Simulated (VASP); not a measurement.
Output of a VASP run:

**OSZICAR**
```
       N       E                     dE             d eps       ncg     rms          rms(c)
DAV:   1     0.689271642141E+02    0.68927E+02   -0.84089E+03  1976   0.123E+03
DAV:   2    -0.339055616445E+02   -0.10283E+03   -0.94086E+02  2924   0.266E+02
DAV:   3    -0.385763991031E+02   -0.46708E+01   -0.46330E+01  2520   0.601E+01
DAV:   4    -0.386259863516E+02   -0.49587E-01   -0.49551E-01  2440   0.683E+00
DAV:   5    -0.386267303812E+02   -0.74403E-03   -0.74392E-03  2508   0.820E-01    0.113E+01
DAV:   6    -0.354228170751E+02    0.32039E+01   -0.81124E+00  2260   0.234E+01    0.507E+00
DAV:   7    -0.351390179104E+02    0.28380E+00   -0.47172E-01  2480   0.613E+00    0.313E+00
DAV:   8    -0.350590291884E+02    0.79989E-01   -0.29748E-01  2396   0.420E+00    0.394E-01
DAV:   9    -0.350563872978E+02    0.26419E-02   -0.12053E-02  2384   0.100E+00    0.187E-01
DAV:  10    -0.350573916018E+02   -0.10043E-02   -0.12943E-03  2432   0.323E-01    0.392E-02
DAV:  11    -0.350574869795E+02   -0.95378E-04   -0.10296E-04  2512   0.937E-02    0.234E-02
DAV:  12    -0.350575161079E+02   -0.29128E-04   -0.39685E-05  2312   0.535E-02    0.301E-03
DAV:  13    -0.350575167655E+02   -0.65758E-06   -0.87189E-07  1972   0.101E-02
   1 F= -.35057517E+02 E0= -.35057517E+02  d E =-.731149E-15
```

**OUTCAR**
```
------------------------ aborting loop because EDIFF is reached ----------------------------------------
  FORCE on cell =-STRESS in cart. coord.  units (eV):
  Direction    XX          YY          ZZ          XY          YZ          ZX
  --------------------------------------------------------------------------------------
  Total        1.1051101     -0.4705824      0.4418614      0.9449646      0.0000000      0.0000000
  in kB       47.2730758    -20.1300114     18.9014179     40.4225652      0.0000000      0.0000000
  external PRESSURE =      15.3481608 kB  Pullay stress =       0.0000000 kB
  volume of cell :       37.45
      direct lattice vectors                 reciprocal lattice vectors
     1.251256000 -2.185507000  0.000000000     0.399598483 -0.228779867  0.000000000
     1.251256000  2.185507000  0.000000000     0.399598483  0.228779867  0.000000000
     0.000000000  0.000000000  6.848160000     0.000000000  0.000000000  0.146024626
  FREE ENERGIE OF THE ION-ELECTRON SYSTEM (eV)
  ---------------------------------------------------
  free  energy   TOTEN  =       -35.0575167655 eV

  energy  without entropy=      -35.0575167655  energy(sigma->0) =      -35.05751677
```
(Selected blocks of OUTCAR.)

POSCAR:
```
BN
1
    1.2512560000    -2.1855070000     0.0000000000
    1.2512560000     2.1855070000     0.0000000000
    0.0000000000     0.0000000000     6.8481600000
B N
2 2
Direct
  0.3333330000   0.6666670000   0.2500000000
  0.6666670000   0.3333330000   0.7500000000
  0.6666670000   0.3333330000   0.2500000000
  0.3630300000   0.6963640000   0.7500000000
```

Problem. Reconstruct the remaining input files.

Solution. This is not unique; one that fits is the input of the run itself, PBE GGA, plane waves, VASP's PBE PAW potentials (set 64).

File KPOINTS:
```
K-points
0
gamma
 9 9 3
0 0 0
```

**INCAR**
```
SYSTEM  =  BN
PREC  =  Accurate; ENCUT  =  520; LREAL  =  .FALSE.
LASPH  =  .TRUE.
EDIFF  =  1E-6; NELM  =  100; ALGO  =  Normal
ISMEAR  =  0; SIGMA  =  0.05
GGA  =  PE
ISIF  =  2
LWAVE  =  .FALSE.; LCHARG  =  .FALSE.
```

POTCAR, in this order: B N (PBE.64 set). Program: vasp_std.

The compound is BN in the hex structure. The cell was not relaxed at this level.
